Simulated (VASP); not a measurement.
All values below come from PBE GGA, VASP's PBE PAW potentials (set 64) (plane waves; VASP 6.6.1).

The input files of a VASP run:

### KPOINTS
```
Automatic mesh
0
gamma
9 9 9
0 0 0
```

File POSCAR:
```
FeNi3
7.179510
  0.5000000000   0.0000000000   0.0000000000
  0.0000000000   0.5000000000   0.0000000000
  0.0000000000   0.0000000000   0.5000000000
Fe Ni
1 3
Cart
  0.0000000000   0.0000000000   0.0000000000
  0.0000000000   0.2500000000   0.2500000000
  0.2500000000   0.0000000000   0.2500000000
  0.2500000000   0.2500000000   0.0000000000
```

INCAR:
```
# general
SYSTEM =FeNi3
PREC   =Accurate
ENCUT  =300
LREAL  =.FALSE.
LASPH  =.TRUE.

# electronic loop
EDIFF  =1E-6
NELM   =100
ALGO   =Normal
LMAXMIX=4

# smearing
ISMEAR =-1
SIGMA  =0.1

# functional
GGA    =PE

# spin
ISPIN  =2

# ions
ISIF   =2

# output
LWAVE  =.FALSE.
LCHARG =.FALSE.
LORBIT =11
```

POTCAR, in this order: Fe Ni (PBE.64 set). Program: vasp_std. The INCAR's line for the spin-polarised start is left out here.

Output

OUTCAR:
```
 ion  position               nearest neighbor table
   1  0.000  0.000  0.000-   2 2.54   3 2.54   4 2.54   2 2.54   3 2.54   2 2.54   4 2.54   2 2.54
                             3 2.54   4 2.54   3 2.54   4 2.54
   2  0.000  0.500  0.500-   1 2.54   3 2.54   4 2.54   1 2.54   4 2.54   1 2.54   3 2.54   1 2.54
                             3 2.54   4 2.54   4 2.54   3 2.54
   3  0.500  0.000  0.500-   1 2.54   2 2.54   4 2.54   1 2.54   4 2.54   2 2.54   4 2.54   4 2.54
                             1 2.54   2 2.54   1 2.54   2 2.54
   4  0.500  0.500  0.000-   1 2.54   2 2.54   3 2.54   2 2.54   3 2.54   1 2.54   3 2.54   3 2.54
                             1 2.54   2 2.54   2 2.54   1 2.54
  LATTYP: Found a simple cubic cell.
 ALAT       =     3.5897550000
 Subroutine PRICEL returns:
 Original cell was already a primitive cell.
 Subroutine GETGRP returns: Found 48 space group operations
The static configuration has the point symmetry O_h .
The dynamic configuration has the point symmetry O_h .
The overall configuration has the point symmetry O_h .
 Subroutine INISYM returns: Found 48 space group operations
 Subroutine IBZKPT returns following result:
 Found     35 irreducible k-points:

 Following reciprocal coordinates:
            Coordinates               Weight
  0.000000  0.000000  0.000000      1.000000
  0.111111  0.000000  0.000000      6.000000
  0.222222  0.000000  0.000000      6.000000
  0.333333  0.000000  0.000000      6.000000
  0.444444  0.000000  0.000000      6.000000
  0.111111  0.111111  0.000000     12.000000
  0.222222  0.111111  0.000000     24.000000
  0.333333  0.111111  0.000000     24.000000
  0.444444  0.111111  0.000000     24.000000
  0.222222  0.222222  0.000000     12.000000
  0.333333  0.222222  0.000000     24.000000
  0.444444  0.222222  0.000000     24.000000
  0.333333  0.333333  0.000000     12.000000
  0.444444  0.333333  0.000000     24.000000
  0.444444  0.444444  0.000000     12.000000
  0.111111  0.111111  0.111111      8.000000
  0.222222  0.111111  0.111111     24.000000
...
```

**OSZICAR**
```
       N       E                     dE             d eps       ncg     rms          rms(c)
DAV:   1     0.183551524791E+03    0.18355E+03   -0.12351E+04  4136   0.126E+03
DAV:   2    -0.193111942507E+02   -0.20286E+03   -0.19140E+03  3920   0.277E+02
DAV:   3    -0.283155834713E+02   -0.90044E+01   -0.86911E+01  4152   0.799E+01
DAV:   4    -0.284082322873E+02   -0.92649E-01   -0.92606E-01  4448   0.821E+00
DAV:   5    -0.284108175989E+02   -0.25853E-02   -0.25852E-02  4660   0.116E+00    0.217E+01
DAV:   6    -0.260150285265E+02    0.23958E+01   -0.30845E+01  4204   0.821E+01    0.137E+01
DAV:   7    -0.252895351222E+02    0.72549E+00   -0.48252E+00  4376   0.380E+01    0.988E+00
DAV:   8    -0.252916423801E+02   -0.21073E-02   -0.21082E+00  4332   0.313E+01    0.836E+00
DAV:   9    -0.250836191242E+02    0.20802E+00   -0.71889E-01  4584   0.175E+01    0.299E+00
DAV:  10    -0.250517008336E+02    0.31918E-01   -0.60321E-02  5432   0.547E+00    0.838E-01
DAV:  11    -0.250492518862E+02    0.24489E-02   -0.14362E-02  6036   0.155E+00    0.462E-01
DAV:  12    -0.250488234591E+02    0.42843E-03   -0.20040E-03  4488   0.947E-01    0.156E-01
DAV:  13    -0.250487716268E+02    0.51832E-04   -0.35887E-04  6008   0.292E-01    0.427E-02
DAV:  14    -0.250487773849E+02   -0.57582E-05   -0.53483E-05  4564   0.123E-01    0.241E-02
DAV:  15    -0.250487749765E+02    0.24084E-05   -0.61793E-06  4152   0.505E-02    0.841E-03
DAV:  16    -0.250487749298E+02    0.46724E-07   -0.73831E-07  2260   0.136E-02
   1 F= -.25048775E+02 E0= -.24991857E+02  d E =-.113836E+00  mag=     4.8125
```

File OUTCAR:
```
------------------------ aborting loop because EDIFF is reached ----------------------------------------
  FORCE on cell =-STRESS in cart. coord.  units (eV):
  Direction    XX          YY          ZZ          XY          YZ          ZX
  --------------------------------------------------------------------------------------
  Total       -2.0155030     -2.0155030     -2.0155030      0.0000000      0.0000000     -0.0000000
  in kB      -69.8071006    -69.8071006    -69.8071006      0.0000000      0.0000000     -0.0000000
  external PRESSURE =     -69.8071006 kB  Pullay stress =       0.0000000 kB
  volume of cell :       46.26
      direct lattice vectors                 reciprocal lattice vectors
     3.589755000  0.000000000  0.000000000     0.278570543  0.000000000  0.000000000
     0.000000000  3.589755000  0.000000000     0.000000000  0.278570543  0.000000000
     0.000000000  0.000000000  3.589755000     0.000000000  0.000000000  0.278570543
 POSITION                                       TOTAL-FORCE (eV/Angst)
 -----------------------------------------------------------------------------------
      0.00000      0.00000      0.00000         0.000000      0.000000      0.000000
      0.00000      1.79488      1.79488         0.000000      0.000000      0.000000
      1.79488      0.00000      1.79488         0.000000      0.000000      0.000000
      1.79488      1.79488      0.00000         0.000000      0.000000      0.000000
 -----------------------------------------------------------------------------------
    total drift:                               -0.000000      0.000000      0.000000
  FREE ENERGIE OF THE ION-ELECTRON SYSTEM (eV)
  ---------------------------------------------------
  free  energy   TOTEN  =       -25.0487749298 eV

  energy  without entropy=      -24.9349390993  energy(sigma->0) =      -24.99185701

 total charge

# of ion       s       p       d       tot
------------------------------------------
    1        0.460   0.472   6.079   7.011
    2        0.489   0.477   8.295   9.260
    3        0.489   0.477   8.295   9.260
    4        0.489   0.477   8.295   9.260
--------------------------------------------------
tot          1.925   1.902  30.963  34.791

 magnetization (x)

# of ion       s       p       d       tot
------------------------------------------
    1        0.013  -0.000   2.923   2.935
    2       -0.015  -0.043   0.701   0.643
    3       -0.015  -0.043   0.701   0.643
    4       -0.015  -0.043   0.701   0.643
--------------------------------------------------
tot         -0.034  -0.130   5.027   4.863
```
(Selected blocks of OUTCAR.)

At this cut-off the stress carries a Pulay error, which pulls relaxed volumes low. The run has a spin-polarised start.

The structure comes from a computed database's FeNi3 entry; how it stands against other phases isn't given here. The cell was stretched evenly from that entry's and not relaxed, so the negative pressure comes largely from this stretch and not from the Pulay error alone.
